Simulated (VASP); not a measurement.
OSZICAR of a VASP run on Ge:

File OSZICAR:
```
       N       E                     dE             d eps       ncg     rms          rms(c)
DAV:   1    -0.100652086173E+03   -0.10065E+03   -0.35475E-05   614   0.187E-02    0.549E-03
DAV:   2    -0.100652079199E+03    0.69744E-05   -0.17601E-05   545   0.155E-02    0.177E-03
DAV:   3    -0.100652079485E+03   -0.28606E-06   -0.39172E-06   539   0.455E-03    0.145E-03
DAV:   4    -0.100652079936E+03   -0.45071E-06   -0.31969E-07   313   0.206E-03
   1 F= -.10065208E+03 E0= -.10065144E+03  d E =-.190697E-02
```

Question: Which electronic solver shows in the log?

Answer: It is blocked Davidson (ALGO = Normal, or the opening steps of other solvers). The INCAR had ALGO = Normal.

Question: Can the final energy be trusted as converged?

Answer: Self-consistency was reached. It stopped with EDIFF = 1E-6, NELM = 100 (PBE GGA, plane waves, VASP's PBE PAW potentials (set 64)).

The cell is a thin slab with vacuum, built from Ge (diamond).
